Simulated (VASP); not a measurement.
Method: PBE GGA, VASP's PBE PAW potentials (set 64) (plane waves; VASP).

A VASP calculation is set up with these files.

INCAR:
```
ALGO = Normal
EDIFF = 1E-6
ENCUT = 800
GGA = PE
ISIF = 2
ISMEAR = 0
LASPH = .TRUE.
LCHARG = .FALSE.
LMAXMIX = 4
LREAL = .FALSE.
LWAVE = .FALSE.
NELM = 100
PREC = Accurate
SIGMA = 0.05
SYSTEM = CdI2
```

### KPOINTS
```
Automatic mesh
0
Gamma
5 5 3
0 0 0
```

**POSCAR**
```
CdI2
1
    2.1624000000    -3.7453870000     0.0000000000
    2.1624000000     3.7453870000     0.0000000000
    0.0000000000     0.0000000000     6.9972000000
Cd I
1 2
Direct
  0.0000000000   0.0000000000   0.0000000000
  0.3333330000   0.6666670000   0.2490000000
  0.6666670000   0.3333330000   0.7510000000
```

POTCAR, in this order: Cd_sv_GW I (PBE.64 set). Program: vasp_std.

The run wrote:

**OSZICAR**
```
       N       E                     dE             d eps       ncg     rms          rms(c)
DAV:   1     0.524873967095E+03    0.52487E+03   -0.20737E+04   568   0.225E+03
DAV:   2     0.783144709341E+02   -0.44656E+03   -0.41690E+03   544   0.671E+02
DAV:   3    -0.691111692045E+00   -0.79006E+02   -0.76400E+02   744   0.251E+02
DAV:   4    -0.570855013224E+01   -0.50174E+01   -0.50049E+01   620   0.709E+01
DAV:   5    -0.593848127412E+01   -0.22993E+00   -0.22975E+00   776   0.196E+01    0.142E+01
DAV:   6    -0.560653597832E+01    0.33195E+00   -0.64387E-01   781   0.154E+01    0.105E+01
DAV:   7    -0.560008927417E+01    0.64467E-02   -0.42735E-01   793   0.746E+00    0.191E+00
DAV:   8    -0.558060683724E+01    0.19482E-01   -0.60001E-02   734   0.309E+00    0.824E-01
DAV:   9    -0.557924766357E+01    0.13592E-02   -0.13037E-02   622   0.151E+00    0.160E-01
DAV:  10    -0.557930718708E+01   -0.59524E-04   -0.43602E-04   660   0.233E-01    0.311E-02
DAV:  11    -0.557931194545E+01   -0.47584E-05   -0.20380E-05   707   0.368E-02    0.209E-02
DAV:  12    -0.557931298155E+01   -0.10361E-05   -0.42152E-06   540   0.167E-02    0.367E-03
DAV:  13    -0.557931304444E+01   -0.62889E-07   -0.10811E-07   417   0.529E-03
   1 F= -.55793130E+01 E0= -.55793130E+01  d E =-.213911E-10
```

OUTCAR:
```
------------------------ aborting loop because EDIFF is reached ----------------------------------------
  FORCE on cell =-STRESS in cart. coord.  units (eV):
  Direction    XX          YY          ZZ          XY          YZ          ZX
  --------------------------------------------------------------------------------------
  Total       -0.0430124     -0.0430124     -0.0160352      0.0000000      0.0000000      0.0000000
  in kB       -0.6080195     -0.6080196     -0.2266727      0.0000000      0.0000000      0.0000000
  external PRESSURE =      -0.4809040 kB  Pullay stress =       0.0000000 kB
  volume of cell :      113.34
      direct lattice vectors                 reciprocal lattice vectors
     2.162400000 -3.745387000  0.000000000     0.231224565 -0.133497553  0.000000000
     2.162400000  3.745387000  0.000000000     0.231224565  0.133497553  0.000000000
     0.000000000  0.000000000  6.997200000     0.000000000  0.000000000  0.142914309
  FREE ENERGIE OF THE ION-ELECTRON SYSTEM (eV)
  ---------------------------------------------------
  free  energy   TOTEN  =        -5.5793130444 eV

  energy  without entropy=       -5.5793130444  energy(sigma->0) =       -5.57931304
```
(Selected blocks of OUTCAR.)

The compound is CdI2 in the 1T layered structure. The cell was not relaxed at this level. The run is one of a series of settings (ENCUT = 800, POTCAR Cd_sv_GW I (PBE.64 set) against the base run), some of them coarse on purpose.
